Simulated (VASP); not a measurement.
# Ga2AsN (P4/mmm) in VASP: single point with PBE

Aim: the single point of Ga2AsN with PBE.

Program: VASP 6.6.1. These are calculated values, not measurements. Logs are shortened: lines on timing, memory, paths and dates and some standing lists are left out, and cuts for length are marked.

### 1 Starting point

The structure is tetragonal, space group P4/mmm (No. 123). Conventional cell: a = 3.464 Å, b = 3.464 Å, c = 4.845 Å, α = 90.00°, β = 90.00°, γ = 90.00°. N (site symmetry 4/mmm) is surrounded by 6 Ga at 2.42 to 2.45 Å. Ga (site symmetry 4/mmm) is surrounded by 2 N at 2.42 Å and 4 As at 2.45 Å. Ga (site symmetry 4/mmm) has 2 As at 2.42 Å and 4 N at 2.45 Å as nearest neighbours. As (site symmetry 4/mmm) has 6 Ga at 2.42 to 2.45 Å as nearest neighbours.

The cell was built by a generator and needn't be a form met in nature.

### 2 Single point, PBE

File INCAR:

```
SYSTEM = Ga2AsN
  ALGO = Normal
  EDIFF = 1E-6
  ENCUT = 520
  GGA = PE
  ISIF = 2
  ISMEAR = -1
  LASPH = .TRUE.
  LCHARG = .FALSE.
  LREAL = .FALSE.
  LWAVE = .FALSE.
  NBANDS = 26
  NELM = 60
  PREC = Accurate
  SIGMA = 0.02
```

File KPOINTS:

```
k-points
0
G
  6 6 4
  0 0 0
```

File POSCAR:

```
Ga2AsN
1.0
    3.4638989638      0.0000000000      0.0000000000
    0.0000000000      3.4638989638      0.0000000000
    0.0000000000      0.0000000000      4.8450304397
N Ga As
1 2 1
Direct
    0.0000000000      0.0000000000      0.0000000000
    0.0000000000      0.0000000000      0.5000000000
    0.5000000000      0.5000000000      0.0000000000
    0.5000000000      0.5000000000      0.5000000000
```

Potentials or basis: VASP PAW PBE potentials, release 64 (N, Ga_d, As).

Launch:

```
> cat potpaw_PBE.64/N/POTCAR potpaw_PBE.64/Ga_d/POTCAR potpaw_PBE.64/As/POTCAR > POTCAR
> mpirun -np 1 vasp_std > vasp.out
```

OUTCAR:

```text
SYSTEM = Ga2AsN
   EDIFF = 1E-6
   ENCUT = 520
   GGA = PE
   ISIF = 2
   ISMEAR = -1
   LASPH = .TRUE.
   LREAL = .FALSE.
   NELM = 60
   PREC = Accurate

 ion  position               nearest neighbor table
   1  0.000  0.000  0.000-
   2  0.000  0.000  0.500-   4 2.45   4 2.45   4 2.45   4 2.45
   3  0.500  0.500  0.000-   4 2.42   4 2.42
   4  0.500  0.500  0.500-   3 2.42   3 2.42   2 2.45   2 2.45   2 2.45   2 2.45

  LATTYP: Found a simple tetragonal cell.
 ALAT       =     3.4638989638
 C/A-ratio  =     1.3987216401

  Lattice vectors:

 A1 = (   3.4638989638,   0.0000000000,   0.0000000000)
 A2 = (   0.0000000000,   3.4638989638,   0.0000000000)
 A3 = (   0.0000000000,   0.0000000000,   4.8450304397)

Analysis of symmetry for initial positions (statically):
=====================================================================
 Subroutine PRICEL returns:
 Original cell was already a primitive cell.

 Routine SETGRP: Setting up the symmetry group for a
 simple tetragonal supercell.

 Subroutine GETGRP returns: Found 16 space group operations
 (whereof 16 operations were pure point group operations)
 out of a pool of 16 trial point group operations.

The static configuration has the point symmetry D_4h.

Analysis of symmetry for dynamics (positions and initial velocities):
=====================================================================
 Subroutine PRICEL returns:
 Original cell was already a primitive cell.

 Routine SETGRP: Setting up the symmetry group for a
 simple tetragonal supercell.

 Subroutine GETGRP returns: Found 16 space group operations
 (whereof 16 operations were pure point group operations)
 out of a pool of 16 trial point group operations.

The dynamic configuration has the point symmetry D_4h.

 Subroutine INISYM returns: Found 16 space group operations
 (whereof 16 operations are pure point group operations),
 and found     1 'primitive' translations

----------------------------------------------------------------------------------------

                                     Primitive cell

  volume of cell :      58.1336

  direct lattice vectors                    reciprocal lattice vectors
     3.463898964  0.000000000  0.000000000     0.288692023  0.000000000  0.000000000
     0.000000000  3.463898964  0.000000000     0.000000000  0.288692023  0.000000000
     0.000000000  0.000000000  4.845030440     0.000000000  0.000000000  0.206397052

  length of vectors
     3.463898964  3.463898964  4.845030440     0.288692023  0.288692023  0.206397052

  position of ions in fractional coordinates (direct lattice)
     0.000000000  0.000000000  0.000000000
     0.000000000  0.000000000  0.500000000
     0.500000000  0.500000000  0.000000000
     0.500000000  0.500000000  0.500000000

  ion indices of the primitive-cell ions
   primitive index   ion index
                 1           1
                 2           2
                 3           3
                 4           4

----------------------------------------------------------------------------------------

 KPOINTS: k-points

Automatic generation of k-mesh.
 Grid dimensions read from file:
 generate k-points for:    6    6    4

 Generating k-lattice:

  Cartesian coordinates                     Fractional coordinates (reciprocal lattice)
     0.048115337  0.000000000  0.000000000     0.166666667  0.000000000  0.000000000
     0.000000000  0.048115337  0.000000000     0.000000000  0.166666667  0.000000000
     0.000000000  0.000000000  0.051599263     0.000000000  0.000000000  0.250000000

  Length of vectors
     0.048115337  0.048115337  0.051599263

  Shift w.r.t. Gamma in fractional coordinates (k-lattice)
     0.000000000  0.000000000  0.000000000

 Subroutine IBZKPT returns following result:
 ===========================================

 Found     30 irreducible k-points:

 Following reciprocal coordinates:
            Coordinates               Weight
  0.000000  0.000000  0.000000      1.000000
  0.166667  0.000000  0.000000      4.000000
  0.333333  0.000000  0.000000      4.000000
  0.500000  0.000000  0.000000      2.000000
  0.166667  0.166667  0.000000      4.000000
  0.333333  0.166667  0.000000      8.000000
[... 16 lines left out ...]
  0.333333  0.000000  0.500000      4.000000
  0.500000  0.000000  0.500000      2.000000
 [... further k-points ...]
   k-points           NKPTS =     30   k-points in BZ     NKDIM =     30   number of bands    NBANDS=     26
   number of dos      NEDOS =    301   number of ions     NIONS =      4
   total plane-waves  NPLWV =  28224
   dimension x,y,z NGX =    28 NGY =   28 NGZ =   36
   dimension x,y,z NGXF=    56 NGYF=   56 NGZF=   72
   ions per type =               1   2   1
   NGX,Y,Z   is equivalent  to a cutoff of  13.44, 13.44, 12.35 a.u.
   NGXF,Y,Z  is equivalent  to a cutoff of  26.88, 26.88, 24.71 a.u.
 SYSTEM =  Ga2AsN
   PREC   = accura    normal or accurate (medium, high low for compatibility)
   ISTART =      0    job   : 0-new  1-cont  2-samecut
   ICHARG =      2    charge: 1-file 2-atom 10-const
   ISPIN  =      1    spin polarized calculation?
   LNONCOLLINEAR =      F non collinear calculations
   LSORBIT =      F    spin-orbit coupling
   LASPH  =      T    aspherical Exc in radial PAW
   ENCUT  =  520.0 eV  38.22 Ry    6.18 a.u.   6.44  6.44  9.01*2*pi/ulx,y,z
   NELM   =     60;   NELMIN=  2; NELMDL= -5     # of ELM steps
   EDIFF  = 0.1E-05   stopping-criterion for ELM
   LREAL  =      F    real-space projection
   EDIFFG = 0.1E-04   stopping-criterion for IOM
   NSW    =      0    number of steps for IOM
   IBRION =     -1    ionic relax: 0-MD 1-quasi-New 2-CG
   NFREE  =      0    steps in history (QN), initial steepest desc. (CG)
   ISIF   =      2    stress and relaxation
   ISYM   =      2    0-nonsym 1-usesym 2-fastsym
   POTIM  = 0.5000    time-step for ionic-motion
   TEBEG  =    0.0;   TEEND  =   0.0 temperature during run
   PSTRESS=    0.0 pullay stress
   NELECT =      36.0000    total number of electrons
   NUPDOWN=      -1.0000    fix difference up-down
   EMIN   =  10.00;   EMAX   =-10.00  energy-range for DOS
   EFERMI =   0.00;   METHOD = LEGACY
   ISMEAR =    -1;   SIGMA  =   0.02  broadening in eV -4-tet -1-fermi 0-gaus
   EFERMI_NEDOS =   21; number of points for ismear=-14 and -15
   IALGO  =     38    algorithm
   IMIX   =      4    mixing-type and parameters
     AMIX     =   0.40;   BMIX     =  1.00
     AMIX_MAG =   1.60;   BMIX_MAG =  1.00
  volume/ion in A,a.u.               =      14.53        98.08
  Fermi-wavevector in a.u.,A,eV,Ry     =   1.395404  2.636932 26.492622  1.947153
  Thomas-Fermi vector in A             =   2.518859
   LORBIT       =      0    0 simple, 1 ext, 2 COOP (PROOUT), +10 PAW based schemes
   GGA     = PE    functional components
   LHFCALC =     F    Hartree Fock is set to
   AEXX    =    0.0000 exact exchange contribution
   IVDW    =     0    specifies the selected vdW correction
   LEPSILON=     F    determine dielectric tensor
   LRPA    =     F    only Hartree local field effects (RPA)
 non-spin polarized calculation
  energy-cutoff  :      520.00
  volume of cell :       58.13
 maximum number of plane-waves:      1586
 NGX is ok and might be reduce to    28
   NGX = 13   NGY = 13   NGZ = 19

 number of electron      35.9999989 magnetization

 Free energy of the ion-electron system (eV)
  ---------------------------------------------------
  ext. energy  EPLUGINS =         0.00000000
  ---------------------------------------------------
  free energy    TOTEN  =       -16.70234206 eV

  energy without entropy =      -16.69923961  energy(sigma->0) =      -16.70079083

 E-fermi :   6.1435     XC(G=0): -11.4471

 val. band max:        6.1291081220   @ k =   0.1667   0.0000   0.0000
 cond. band min:       6.1502314199   @ k =   0.1667   0.1667   0.2500
 fundamental gap:      0.0211232980
 Fermi energy:         6.1435197002

 k-point     1 :       0.0000    0.0000    0.0000
  band No.  band energies     occupation
      1      -9.2619      2.00000
      2      -8.8322      2.00000
      3      -8.8126      2.00000
      4      -8.6814      2.00000
      5      -8.6814      2.00000
      6      -8.6610      2.00000
[... 18 lines left out ...]
     25      15.6434      0.00000
     26      15.6434      0.00000

 k-point     2 :       0.1667    0.0000    0.0000
  band No.  band energies     occupation
      1      -9.1599      2.00000
      2      -8.8351      2.00000
      3      -8.8185      2.00000
      4      -8.6881      2.00000
      5      -8.6766      2.00000
      6      -8.6741      2.00000
[... 18 lines left out ...]
     25      15.9221      0.00000
     26      15.9291      0.00000

 k-point     3 :       0.3333    0.0000    0.0000
  band No.  band energies     occupation
      1      -8.9793      2.00000
      2      -8.8795      2.00000
      3      -8.7965      2.00000
      4      -8.7139      2.00000
      5      -8.7018      2.00000
      6      -8.6661      2.00000
[... 18 lines left out ...]
     25      14.2221      0.00000
     26      16.7299      0.00000

 k-point     4 :       0.5000    0.0000    0.0000
  band No.  band energies     occupation
      1      -8.9013      2.00000
      2      -8.8435      2.00000
      3      -8.8372      2.00000
      4      -8.7412      2.00000
      5      -8.7088      2.00000
      6      -8.6604      2.00000
[... 18 lines left out ...]
     25      13.4745      0.00000
     26      17.1657      0.00000
[... 496 lines left out ...]
      1      -8.9376      2.00000
      2      -8.8375      2.00000
      3      -8.8142      2.00000
      4      -8.7642      2.00000
      5      -8.6775      2.00000
      6      -8.6680      2.00000
[... 18 lines left out ...]
     25      14.2003      0.00000
     26      14.4731      0.00000

 k-point    23 :       0.3333    0.0000    0.5000
  band No.  band energies     occupation
      1      -8.8872      2.00000
      2      -8.8420      2.00000
      3      -8.7588      2.00000
      4      -8.7410      2.00000
      5      -8.6739      2.00000
      6      -8.6725      2.00000
[... 18 lines left out ...]
     25      13.5350      0.00000
     26      13.8524      0.00000

 k-point    24 :       0.5000    0.0000    0.5000
  band No.  band energies     occupation
      1      -8.9111      2.00000
      2      -8.8253      2.00000
      3      -8.7677      2.00000
      4      -8.6905      2.00000
      5      -8.6751      2.00000
      6      -8.6622      2.00000
[... 18 lines left out ...]
     25      12.1605      0.00000
     26      12.4695      0.00000

 [... further k-points ...]
[... 5 lines left out ...]
  --------------------------------------------------------------------------------------
  -------------------------------------------------------------------------------------
  Total        1.3960998      1.3960998      2.3527710      0.0000000      0.0000000     -0.0000000
  in kB       38.4769029     38.4769029     64.8430293      0.0000000      0.0000000     -0.0000000
  external PRESSURE =      47.2656117 kB  Pullay stress =       0.0000000 kB

 VOLUME and BASIS-vectors are now :
 -----------------------------------------------------------------------------
  energy-cutoff  :      520.00
  volume of cell :       58.13
      direct lattice vectors                 reciprocal lattice vectors
     3.463898964  0.000000000  0.000000000     0.288692023  0.000000000  0.000000000
     0.000000000  3.463898964  0.000000000     0.000000000  0.288692023  0.000000000
     0.000000000  0.000000000  4.845030440     0.000000000  0.000000000  0.206397052

 POSITION                                       TOTAL-FORCE (eV/Angst)
 -----------------------------------------------------------------------------------
      0.00000      0.00000      0.00000         0.000000      0.000000      0.000000
      0.00000      0.00000      2.42252         0.000000      0.000000      0.000000
      1.73195      1.73195      0.00000         0.000000      0.000000      0.000000
      1.73195      1.73195      2.42252         0.000000      0.000000      0.000000
 -----------------------------------------------------------------------------------
    total drift:                                0.000000      0.000000      0.000000

  FREE ENERGIE OF THE ION-ELECTRON SYSTEM (eV)
  ---------------------------------------------------
  free  energy   TOTEN  =       -16.7023420582 eV

  energy  without entropy=      -16.6992396083  energy(sigma->0) =      -16.70079083
```

Wall time 33 s (1 thread of Intel Xeon Platinum 8488C (Sapphire Rapids), shared host); peak memory 0.19 GiB.

Results:

```yaml
Free_energy: -16.7023 eV
Pressure: 4.7 GPa
Band_gap_on_the_k_mesh: none (metal or under the smearing width)
```

Levels at points of the mesh, in eV from the Fermi level:
```csv
k point,band 14,band 15,band 16,band 17,band 18,band 19,band 20,band 21,band 22,band 23
"(0.00, 0.00, 0.00)",-2.98,-2.71,-2.71,-0.30,-0.20,-0.20,1.02,4.35,8.74,9.23
"(0.50, 0.00, 0.00)",-4.91,-3.90,-2.99,-0.64,0.24,2.00,3.32,4.39,5.31,5.77
"(0.50, 0.50, 0.00)",-6.32,-3.54,-3.11,-2.41,-2.41,-2.32,-1.53,4.85,4.85,8.23
"(0.00, 0.00, 0.50)",-2.51,-1.73,-1.73,-1.44,-1.44,0.86,2.41,4.85,6.56,7.60
"(0.50, 0.00, 0.50)",-7.55,-0.45,-0.27,0.11,0.61,1.49,3.46,3.80,5.17,5.46
"(0.50, 0.50, 0.50)",-5.61,-5.56,-5.36,-3.80,-3.80,1.44,4.98,5.41,6.04,6.04
```
